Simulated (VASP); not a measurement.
A convergence study with VASP on Zn (space group no. 194 when undisturbed): a few settings are varied, all else stays as given below, so the limit is that of these other settings. One atom is moved off its site, so that forces are finite.

```
CELL_PARAMETERS angstrom
      1.33665    -2.31515     0.00000
      1.33665     2.31515     0.00000
      0.00000     0.00000     4.97475
ATOMIC_POSITIONS crystal
  Zn 0.33333 0.66667 0.26005
  Zn 0.66667 0.33333 0.75000
```

These are PBE GGA, VASP's PBE PAW potentials (set 64) (plane waves; VASP) values and carry that method's errors. The last row used: 300 eV cut-off, 21×21×10 Γ-centred mesh, tetrahedra with Blöchl corrections, potentials Zn.

```tsv
setting	E (eV/atom)	pressure (GPa)	largest force (eV/Å)	irreducible k-points
6×6×3 mesh	-1.0851	0.36	0.112	17
7×7×4 mesh	-1.1231	-0.76	0.095	28
9×9×4 mesh	-1.0988	-0.50	0.118	43
11×11×5 mesh	-1.1066	-0.70	0.103	68
14×14×7 mesh	-1.1062	-0.86	0.107	144
17×17×8 mesh	-1.1063	-0.86	0.108	237
21×21×10 mesh	(withheld)	(withheld)	(withheld)	436
```

Question: The entries of the densest mesh are withheld; estimate them from the other rows.

Answer: 
- 21×21×10 mesh, E (eV/atom): -1.1068
- 21×21×10 mesh, pressure (GPa): -0.92
- 21×21×10 mesh, largest force (eV/Å): 0.105

Left out are rungs that failed or repeat a setting and relaxations that didn't move; long series are thinned to 24 rows.

The structure is a typed Zn crystal (space group no. 194). The cell was not relaxed at this level, it is distorted from the ideal structure.
